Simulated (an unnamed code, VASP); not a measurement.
# Cu (generalised stacking fault on (111) of Cu): VASP beside the unnamed code, part 2 of 2

One calculation is typed for both programs; each brings its own data sets. How far apart do they land? Of the first pair: The cell is taken from a series of runs on this material, whose earlier steps may have relaxed, scaled, displaced or heated it; both programs get it as it stands.

VASP 6.6.1 and the unnamed code.

So far. Step 2 (VASP: single point, PBEsol): The run ends at a pressure of -7.47 GPa, with forces up to 0.073 eV/Å.

## (5) the unnamed code: relaxation, PBE

Level of this step: the unnamed code beside VASP: Kohn-Sham DFT, plane waves, PBE (unnamed code).

The two programs are compared at the cell with which this relaxation starts, whose forces are those of its first step.

The structure compared here is the start of the unnamed-code relaxation; VASP solves that cell, so the two are compared at the walk's first step.

File input.yaml:

```yaml
crystal:
  lattice:
    - [2.57034, 0.0, 0.0]
    - [-1.28516, 2.22598, 0.0]
    - [0.12852, -0.0742, 25.18402]
  atoms:
    - { symbol: Cu, position: [0.99338, 0.00662, 0.19854] }
    - { symbol: Cu, position: [0.32394, 0.67606, 0.28187] }
    - { symbol: Cu, position: [0.6545, 0.3455, 0.36521] }
    - { symbol: Cu, position: [0.98504, 0.01496, 0.44854] }
    - { symbol: Cu, position: [0.3156, 0.6844, 0.53187] }
    - { symbol: Cu, position: [0.64616, 0.35384, 0.61521] }
    - { symbol: Cu, position: [0.97672, 0.02328, 0.69854] }
    - { symbol: Cu, position: [0.30728, 0.69272, 0.78187] }
    - { symbol: Cu, position: [0.63782, 0.36218, 0.86521] }
    - { symbol: Cu, position: [0.96838, 0.03162, 0.94854] }
    - { symbol: Cu, position: [0.29894, 0.70106, 0.03187] }
    - { symbol: Cu, position: [0.6295, 0.3705, 0.11521] }
kpoints:
  mp_grid: { grid: [12, 12, 1] }
hamiltonian:
  xc: pbe
scf:
  occupations: { method: fermi_dirac, width: 0.1 }
output:
  forces: true
relax:
  f_tol: 0.05
  max_steps: 120
  constraints: [{ sites: [0, 1, 2, 3, 4, 5, 6, 7, 8, 9, 10, 11], fix: xy }]
```

Run with:

```console
$ dft run input.yaml --threads 6 --pin off --max-ram 102400MiB --backend cuda --events-out ev --progress --plain --runs-dir out
```

Numbers of over 12 decimals in the logs are rounded to 6 here.

What it wrote:

```text
[...]
Warning: crystal.symmetry: narrowed to the stabiliser of the relax constraints — unitary ops 2 → 1; lowered at sites 0, 1, 2, 3, 4, 5, 6, 7, 8, 9, 10, 11 (the operations that carried what is held of a site onto what its image site leaves free; the constrained walk keeps no symmetry that its constraints do not admit)
[...]
GPU FFT provider: cuFFT
GPU libraries: cuBLAS 13.8.2, cuFFT 12.4.0, cuSOLVER 12.3.4
[...]
- { symbol: Cu, position: [0.985040, 0.014960, 0.448540] }
    - { symbol: Cu, position: [0.315600, 0.684400, 0.531870] }
    - { symbol: Cu, position: [0.646160, 0.353840, 0.61521] }
    - { symbol: Cu, position: [0.976720, 0.023280, 0.698540] }
    - { symbol: Cu, position: [0.307280, 0.692720, 0.781870] }
    - { symbol: Cu, position: [0.637820, 0.362180, 0.865210] }
    - { symbol: Cu, position: [0.968380, 0.031620, 0.948540] }
    - { symbol: Cu, position: [0.298940, 0.701060, 0.031870] }
    - { symbol: Cu, position: [0.629500, 0.370500, 0.115210] }
[key lines of the parts left out:]
SCF converged after 6 iterations
Free energy (F): -79502.125586 eV
Fermi energy:    16.361142 eV
```

Run time: 6.9 s. Hardware: 1 × NVIDIA H100 80GB HBM3 with 6 threads of AMD EPYC 7R13 (Zen 3), shared host; peak memory 1.1 GiB.

## (6) VASP: single point, PBE, start cell, pair 2

The same cell, functional, mesh and smearing now go to VASP, with its own data sets.

File INCAR:

```
SYSTEM = Cu
PREC = Accurate
ENCUT = 520
EDIFF = 1E-06
NELM = 120
ISMEAR = -1
SIGMA = 0.1
LREAL = .FALSE.
ALGO = Normal
GGA = PE
NBANDS = 81
LASPH = .TRUE.
LORBIT = 11
LWAVE = .FALSE.
LCHARG = .FALSE.
ISIF = 2
GGA_COMPAT = .FALSE.
KPAR = 2
```

File POSCAR:

```
Cu
1.0
    2.5703400000      0.0000000000      0.0000000000
   -1.2851600000      2.2259800000      0.0000000000
    0.1285200000     -0.0742000000     25.1840200000
Cu
12
Direct
    0.9933568986      0.0066273711      0.1985385971
    0.3239183956      0.6760658740      0.2818751732
    0.6544818247      0.3455024449      0.3652121464
    0.9850253230      0.0149589466      0.4485387956
    0.3155868201      0.6843974495      0.5318753718
    0.6461385908      0.3538456788      0.6152119479
    0.9767015418      0.0232827278      0.6985385971
    0.3072533125      0.6927309571      0.7818751732
    0.6378148096      0.3621694600      0.8652117494
    0.9683583079      0.0316259617      0.9485383986
    0.2989217370      0.7010625326      0.0318753717
    0.6294832340      0.3705010356      0.1152119479
```

File KPOINTS:

```
Automatic mesh
0
Gamma
12 12 1
0 0 0
```

Potentials, in the order of the species: Cu (PBE family, release 64).

Run with:

```console
$ mpirun -np 2 vasp_std
```

What it wrote:

```text
[banner, memory and clock lines left out]
running    2 mpi-ranks, on    1 nodes
[...]
LDA part: xc-table for (Slater+PW92), standard interpolation
 POSCAR, INCAR and KPOINTS ok, starting setup
[...]
entering main loop
       N       E                     dE             d eps       ncg     rms          rms(c)
DAV:   1     0.133375080590E+04    0.13338E+04   -0.54436E+04  6966   0.293E+03
DAV:   2     0.174885962130E+03   -0.11589E+04   -0.11206E+04  6966   0.562E+02
DAV:   3    -0.424456419322E+02   -0.21733E+03   -0.20099E+03  6999   0.271E+02
DAV:   4    -0.553069451292E+02   -0.12861E+02   -0.12561E+02  7705   0.916E+01
[...]
DAV:  17    -0.447679032282E+02    0.34940E-05   -0.18267E-05  7938   0.112E-01    0.987E-03
DAV:  18    -0.447679030899E+02    0.13827E-06   -0.14131E-05  7253   0.733E-02    0.264E-03
DAV:  19    -0.447679029620E+02    0.12790E-06   -0.23404E-06  4227   0.196E-02
   1 F= -.44767903E+02 E0= -.44695137E+02  d E =-.145533E+00
```

Parts of OUTCAR (step 6):

```text
  Total       -0.0640692      0.0584133     -0.3112332      0.1060740      0.0973442     -0.1686030
  in kB       -0.7123988      0.6495092     -3.4606656      1.1794588      1.0823900     -1.8747309
  external PRESSURE =      -1.1745184 kB  Pullay stress =       0.0000000 kB

 POSITION                                       TOTAL-FORCE (eV/Angst)
 -----------------------------------------------------------------------------------
      2.57026      0.00002      5.00000        -0.078226      0.045164      0.027955
     -0.00005      1.48399      7.09875         0.001173     -0.000677      0.001173
      1.28515      0.74198      9.19751        -0.000615      0.000355     -0.001218
      2.57027      0.00002     11.29601        -0.000382      0.000220      0.000712
     -0.00004      1.48399     13.39476         0.000271     -0.000156     -0.000003
      1.28511      0.74200     15.49351        -0.000313      0.000181     -0.000708
      2.57031     -0.00000     17.59201         0.000313     -0.000181      0.000708
     -0.00004      1.48399     19.69076        -0.000271      0.000156      0.000003
      1.28515      0.74198     21.78951         0.000382     -0.000220     -0.000712
      2.57027      0.00002     23.88801         0.000615     -0.000355      0.001218
     -0.12855      1.55819      0.80275        -0.001173      0.000677     -0.001173
      1.15664      0.81618      2.90150         0.078226     -0.045164     -0.027955
 -----------------------------------------------------------------------------------
    total drift:                               -0.000047      0.000033     -0.001325

  FREE ENERGIE OF THE ION-ELECTRON SYSTEM (eV)
  ---------------------------------------------------
  free  energy   TOTEN  =       -44.7679029620 eV

  energy  without entropy=      -44.6223704411  energy(sigma->0) =      -44.69513670

[... 1 part as in an earlier step ...]

[... 2 further parts left out ...]
[key lines of the parts left out:]
E-fermi :   7.3211
```

The run ends at a pressure of -0.12 GPa, with forces up to 0.095 eV/Å.

## (7) Comparison

What differs besides the data sets and the points named for the pairs above, as far as they apply: the data sets hold 228 valence electrons in the unnamed code (on its default PAW (the set named soft_2) files) and 132 in VASP. Total energies have different zeros and are not compared.

Forces on 7 of the 12 atoms, those with the largest forces and the largest differences (eV/Å; atoms numbered as in POSCAR):

| atom | unnamed code x, y, z | VASP x, y, z |
| --- | --- | --- |
| Cu1 | -0.078, 0.045, 0.027 | -0.078, 0.045, 0.028 |
| Cu2 | 0.001, -0.001, 0.002 | 0.001, -0.001, 0.001 |
| Cu3 | -0.001, 0.001, -0.001 | -0.001, 0.000, -0.001 |
| Cu8 | 0.000, 0.000, 0.001 | 0.000, 0.000, 0.000 |
| Cu10 | 0.001, -0.001, 0.000 | 0.001, 0.000, 0.001 |
| Cu11 | -0.001, 0.001, 0.000 | -0.001, 0.001, -0.001 |
| Cu12 | 0.078, -0.045, -0.028 | 0.078, -0.045, -0.028 |

The forces differ by 0.5 meV/Å r.m.s., which is 2.2 % of the r.m.s. force of 0.022 eV/Å (both taken over all components).

## (8) the unnamed code: relaxation, PBE

This run makes the geometry at which the two programs are then compared.

The structure compared here is the end of the unnamed-code relaxation.

This is the run of step 5 again, met here at its other cell.

## (9) VASP: single point, PBE, relaxed atoms in a fixed cell, pair 3

The same cell, functional, mesh and smearing now go to VASP, with its own data sets.

INCAR is that of step 6.

File POSCAR:

```
Cu
1.0
    2.5703380000     -0.0000010000      0.0000000000
   -1.2851600000      2.2259830000      0.0000000000
    0.1285200000     -0.0742010000     25.1840200000
Cu
12
Direct
    0.9933800000      0.0066200000      0.1985400000
    0.3239400000      0.6760600000      0.2818750000
    0.6545000000      0.3455000000      0.3652100000
    0.9850500000      0.0149500000      0.4485400000
    0.3156000000      0.6844000000      0.5318750000
    0.6461600000      0.3538400000      0.6152100000
    0.9767200000      0.0232800000      0.6985400000
    0.3072800000      0.6927200000      0.7818750000
    0.6378300000      0.3621700000      0.8652100000
    0.9683800000      0.0316200000      0.9485400000
    0.2989400000      0.7010600000      0.0318750000
    0.6295000000      0.3705000000      0.1152100000
```

KPOINTS is that of step 6.

Run with:

```console
$ mpirun -np 2 vasp_std
```

What it wrote:

```text
[... set-up lines as in an earlier step ...]
 entering main loop
       N       E                     dE             d eps       ncg     rms          rms(c)
DAV:   1     0.133375651398E+04    0.13338E+04   -0.54436E+04  6966   0.293E+03
DAV:   2     0.174891253823E+03   -0.11589E+04   -0.11206E+04  6966   0.562E+02
DAV:   3    -0.424452515785E+02   -0.21734E+03   -0.20099E+03  6999   0.271E+02
DAV:   4    -0.553068592401E+02   -0.12862E+02   -0.12561E+02  7705   0.916E+01
[...]
DAV:  17    -0.447678231614E+02    0.29172E-05   -0.16969E-05  7938   0.104E-01    0.946E-03
DAV:  18    -0.447678230249E+02    0.13648E-06   -0.12501E-05  7077   0.683E-02    0.237E-03
DAV:  19    -0.447678228605E+02    0.16438E-06   -0.21653E-06  4171   0.174E-02
   1 F= -.44767823E+02 E0= -.44695057E+02  d E =-.145533E+00
```

From OUTCAR (step 9):

```text
  Total       -0.0680343      0.0543767     -0.3153828      0.1060121      0.0973079     -0.1685412
  in kB       -0.7564865      0.6046259     -3.5068049      1.1787699      1.0819857     -1.8740434
  external PRESSURE =      -1.2195552 kB  Pullay stress =       0.0000000 kB

 POSITION                                       TOTAL-FORCE (eV/Angst)
 -----------------------------------------------------------------------------------
      2.57033      0.00000      5.00004        -0.078218      0.045159      0.027501
      0.00002      1.48398      7.09875         0.001169     -0.000675      0.001138
      1.28520      0.74198      9.19746        -0.000584      0.000337     -0.000729
      2.57034     -0.00000     11.29604        -0.000434      0.000251      0.000285
     -0.00001      1.48400     13.39475         0.000331     -0.000191     -0.000005
      1.28518      0.74199     15.49346        -0.000346      0.000199     -0.000291
      2.57036     -0.00001     17.59205         0.000346     -0.000199      0.000291
      0.00004      1.48397     19.69076        -0.000331      0.000191      0.000005
      1.28519      0.74198     21.78947         0.000434     -0.000251     -0.000285
      2.57033      0.00000     23.88805         0.000584     -0.000337      0.000729
     -0.12850      1.55818      0.80274        -0.001169      0.000675     -0.001138
      1.15668      0.81618      2.90145         0.078218     -0.045159     -0.027501
 -----------------------------------------------------------------------------------
    total drift:                               -0.000047      0.000034     -0.001325

  FREE ENERGIE OF THE ION-ELECTRON SYSTEM (eV)
  ---------------------------------------------------
  free  energy   TOTEN  =       -44.7678228605 eV

  energy  without entropy=      -44.6222903242  energy(sigma->0) =      -44.69505659

[... 1 part as in an earlier step ...]

[... 2 further parts left out ...]
[key lines of the parts left out:]
E-fermi :   7.3211
```

The run ends at a pressure of -0.12 GPa, with forces up to 0.094 eV/Å.

## (10) Comparison

What differs besides the data sets and the points named for the pairs above, as far as they apply: the data sets hold 228 valence electrons in the unnamed code (on its default PAW (the set named soft_2) files) and 132 in VASP. Total energies have different zeros and are not compared.

Forces on 8 of the 12 atoms, those with the largest forces and the largest differences (eV/Å; atoms numbered as in POSCAR):

```csv
atom,"unnamed code x, y, z","VASP x, y, z"
Cu1,"-0.078, 0.045, 0.027","-0.078, 0.045, 0.028"
Cu2,"0.001, -0.001, 0.002","0.001, -0.001, 0.001"
Cu3,"-0.001, 0.001, -0.001","-0.001, 0.000, -0.001"
Cu5,"0.000, 0.000, 0.001","0.000, 0.000, 0.000"
Cu8,"0.000, 0.000, 0.001","0.000, 0.000, 0.000"
Cu10,"0.001, -0.001, 0.000","0.001, 0.000, 0.001"
Cu11,"-0.001, 0.001, 0.000","-0.001, 0.001, -0.001"
Cu12,"0.078, -0.045, -0.028","0.078, -0.045, -0.028"
```

The forces differ by 0.4 meV/Å r.m.s., which is 1.8 % of the r.m.s. force of 0.022 eV/Å (both taken over all components).

## (11) Summary of results

```json
{"r.m.s. force difference (single point, PBEsol)": "0.32 meV/Å", "r.m.s. force difference (single point, PBE, start cell, pair 2)": "0.48 meV/Å", "r.m.s. force difference (single point, PBE, relaxed atoms in a fixed cell, pair 3)": "0.4 meV/Å"}
```

In words: The r.m.s. force difference is 0.48 meV/Å (single point, PBE, start cell, pair 2), within the 12 meV/Å picked in this series as the mark of a large difference. The data sets hold unlike numbers of valence electrons (228 in the unnamed code and 132 in VASP), so part of the differences may come from the potentials. 4 further pairs of this series are not shown here. Such differences can come from data sets, numerical settings and the points named under the comparisons, not from the functional's error against experiment.

[Lines on the potential files, build, host, timing and source positions are cut from VASP's logs without a mark.]

[Logs are printed without paths, hosts, clocks, repeated set-up lines and the standing remarks that a program may print on its own settings, such as how far it seeks lower states.]

[Hosts, paths, dates, database ids (printed as entryN), source tags and the programs' standing remarks are cut or masked in the printed files.]

[VASP runs that did not converge can be left out without a line of their own.]
